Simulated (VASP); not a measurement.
# CdGeS2 (CuAu-ordered zincblende type (invented)) (P-4m2) in VASP: further runs, part 2 of 2

VASP 6.6.1. Earlier steps stand in the parts before.

## (3) Single point, PBEsol (strain hydro of +0.005, then relaxed in part)

Contents of INCAR:

```
SYSTEM = CdGeS2
PREC     = Accurate       ! precision mode
ENCUT    = 520            ! plane-wave cutoff, eV
EDIFF    = 1E-6           ! SCF threshold, eV
ISMEAR   = 0              ! smearing method
SIGMA    = 0.01           ! smearing width, eV
LREAL    = .FALSE.        ! projectors in reciprocal space
LASPH    = .TRUE.         ! aspherical terms in the spheres
NELM     = 80             ! most SCF steps
ALGO     = Normal         ! electronic algorithm
ISIF     = 2              ! what is computed and relaxed
LWAVE    = .FALSE.        ! write WAVECAR
LCHARG   = .FALSE.        ! write CHGCAR
GGA      = PS             ! functional
NBANDS   = 27             ! bands
```

Contents of KPOINTS:

```
regular mesh
0
G
  8 8 6
  0 0 0
```

Contents of POSCAR:

```
CdGeS2
1.0
    4.2337399340      0.0000000000      0.0000000000
    0.0000000000      4.2337399340      0.0000000000
    0.0000000000      0.0000000000      5.8817225287
Cd Ge S
1 1 2
Direct
    0.0000000000      0.0000000000      0.0000000000
    0.5000000000      0.5000000000      0.5000000000
    0.0000000000      0.5000000000      0.2411690333
    0.5000000000      0.0000000000      0.7588309667
```

Potentials or basis: VASP PAW PBE potentials, release 64 (Cd, Ge_d, S).

Started as:

```console
$ cat potpaw_PBE.64/Cd/POTCAR potpaw_PBE.64/Ge_d/POTCAR potpaw_PBE.64/S/POTCAR > POTCAR
$ mpirun -np 1 vasp_std > vasp.out
```

OUTCAR:

```text
SYSTEM = CdGeS2
   PREC = Accurate
   ENCUT = 520
   EDIFF = 1E-6
   ISMEAR = 0
   LREAL = .FALSE.
   LASPH = .TRUE.
   NELM = 80
   ISIF = 2
   GGA = PS

 ion  position               nearest neighbor table
   1  0.000  0.000  0.000-   3 2.55   4 2.55   3 2.55   4 2.55
   2  0.500  0.500  0.500-   3 2.61   4 2.61   4 2.61   3 2.61
   3  0.000  0.500  0.241-   1 2.55   1 2.55   2 2.61   2 2.61
   4  0.500  0.000  0.759-   1 2.55   1 2.55   2 2.61   2 2.61

  LATTYP: Found a simple tetragonal cell.
 ALAT       =     4.2337399340
 C/A-ratio  =     1.3892498407

  Lattice vectors:

 A1 = (   4.2337399340,   0.0000000000,   0.0000000000)
 A2 = (   0.0000000000,   4.2337399340,   0.0000000000)
 A3 = (   0.0000000000,   0.0000000000,   5.8817225287)

Analysis of symmetry for initial positions (statically):
=====================================================================
 Subroutine PRICEL returns:
 Original cell was already a primitive cell.

 Routine SETGRP: Setting up the symmetry group for a
 simple tetragonal supercell.

 Subroutine GETGRP returns: Found  8 space group operations
[... 169 lines left out ...]

 E-fermi :   3.0539     XC(G=0):  -9.0031

 val. band max:        2.9430941250   @ k =   0.5000   0.5000   0.5000
 cond. band min:       3.1674618167   @ k =   0.0000   0.0000   0.5000
 fundamental gap:      0.2243676917
 Fermi energy:         3.0539016589

 k-point     1 :       0.0000    0.0000    0.0000
  band No.  band energies     occupation
      1     -22.1477      2.00000
      2     -22.1369      2.00000
      3     -22.1358      2.00000
      4     -22.1358      2.00000
      5     -22.1267      2.00000
      6     -10.9863      2.00000
[... 709 lines left out ...]
     26       8.5670      0.00000
     27      10.0453      0.00000

 [... further k-points ...]

------------------------ aborting loop because EDIFF is reached ----------------------------------------

  FORCE on cell =-STRESS in cart. coord.  units (eV):
  Direction    XX          YY          ZZ          XY          YZ          ZX
  --------------------------------------------------------------------------------------
  -------------------------------------------------------------------------------------
  Total       -0.3919454     -0.3919454     -0.3676769      0.0000000     -0.0000000      0.0000000
  in kB       -5.9563915     -5.9563915     -5.5875838      0.0000000     -0.0000000      0.0000000
  external PRESSURE =      -5.8334556 kB  Pullay stress =       0.0000000 kB

 VOLUME and BASIS-vectors are now :
 -----------------------------------------------------------------------------
  energy-cutoff  :      520.00
  volume of cell :      105.43
      direct lattice vectors                 reciprocal lattice vectors
     4.233739934  0.000000000  0.000000000     0.236197786  0.000000000  0.000000000
     0.000000000  4.233739934  0.000000000     0.000000000  0.236197786  0.000000000
     0.000000000  0.000000000  5.881722529     0.000000000  0.000000000  0.170018221

 POSITION                                       TOTAL-FORCE (eV/Angst)
 -----------------------------------------------------------------------------------
      0.00000      0.00000      0.00000        -0.000000      0.000000      0.000000
      2.11687      2.11687      2.94086        -0.000000     -0.000000      0.000000
      0.00000      2.11687      1.41849        -0.000000      0.000000      0.033339
      2.11687      0.00000      4.46323         0.000000      0.000000     -0.033339
 -----------------------------------------------------------------------------------
    total drift:                                0.000000      0.000000     -0.000000

  FREE ENERGIE OF THE ION-ELECTRON SYSTEM (eV)
  ---------------------------------------------------
  free  energy   TOTEN  =       -15.8540276427 eV

  energy  without entropy=      -15.8540276427  energy(sigma->0) =      -15.85402764
```

OSZICAR:

```text
N       E                     dE             d eps       ncg     rms          rms(c)
DAV:   1     0.319801870080E+03    0.31980E+03   -0.18341E+04  3986   0.224E+03
DAV:   2     0.271697247555E+02   -0.29263E+03   -0.28095E+03  3431   0.638E+02
DAV:   3    -0.148917477357E+02   -0.42061E+02   -0.41425E+02  3922   0.139E+02
DAV:   4    -0.166735071763E+02   -0.17818E+01   -0.17783E+01  3742   0.312E+01
DAV:   5    -0.167163628139E+02   -0.42856E-01   -0.42846E-01  3939   0.521E+00    0.970E+00
DAV:   6    -0.158770109457E+02    0.83935E+00   -0.17376E+00  4435   0.120E+01    0.752E+00
DAV:   7    -0.158583060179E+02    0.18705E-01   -0.45611E-01  3557   0.358E+00    0.337E+00
DAV:   8    -0.158551484137E+02    0.31576E-02   -0.68182E-02  3996   0.238E+00    0.402E-01
DAV:   9    -0.158538046860E+02    0.13437E-02   -0.14115E-02  3959   0.128E+00    0.115E-01
DAV:  10    -0.158538848526E+02   -0.80167E-04   -0.12151E-03  3537   0.276E-01    0.924E-02
DAV:  11    -0.158540023224E+02   -0.11747E-03   -0.32324E-04  3614   0.107E-01    0.418E-02
DAV:  12    -0.158540275129E+02   -0.25190E-04   -0.79908E-05  3819   0.830E-02    0.238E-02
DAV:  13    -0.158540285381E+02   -0.10253E-05   -0.77005E-06  3629   0.230E-02    0.119E-02
DAV:  14    -0.158540274711E+02    0.10671E-05   -0.35804E-06  3226   0.130E-02    0.413E-03
DAV:  15    -0.158540276427E+02   -0.17165E-06   -0.15108E-06  2391   0.786E-03
   1 F= -.15854028E+02 E0= -.15854028E+02  d E =-.698192E-58
```

stdout:

```text
POSCAR found type information on POSCAR CdGeS
 POSCAR found :  3 types and       4 ions
 scaLAPACK will be used
 -----------------------------------------------------------------------------
|                                                                             |
|                                                                             |
|     You enforced a specific xc type in the INCAR file but a different       |
|     I HOPE YOU KNOW WHAT YOU ARE DOING!                                     |
|                                                                             |
 -----------------------------------------------------------------------------

 LDA part: xc-table for (Slater+PW92), standard interpolation
 POSCAR, INCAR and KPOINTS ok, starting setup
 FFT: planning ... GRIDC
 FFT: planning ... GRID_SOFT
 FFT: planning ... GRID
 WAVECAR not read
 entering main loop
```

It took 2.2 min on 1 thread of Intel Xeon Platinum 8259CL at 2.50GHz (Skylake/Cascade Lake), shared host; peak memory 0.32 GiB.

What came out:

```
Free energy            : -15.8540 eV
Pressure               : -0.6 GPa
Largest force          : 0.033 eV/Å
Band gap on the k mesh : 0.22 eV, indirect (least direct gap 1.06 eV)
```

Forces on the atoms (eV/Å):
```
Cd   0.000  0.000  0.000
Ge   0.000  0.000  0.000
S    0.000  0.000  0.033
S    0.000  0.000 -0.033
```

Caveat: the cell differs from its parent crystal (strain hydro of +0.005, then relaxed in part); the PAW data sets were made with another functional, which shifts forces and pressure a little.
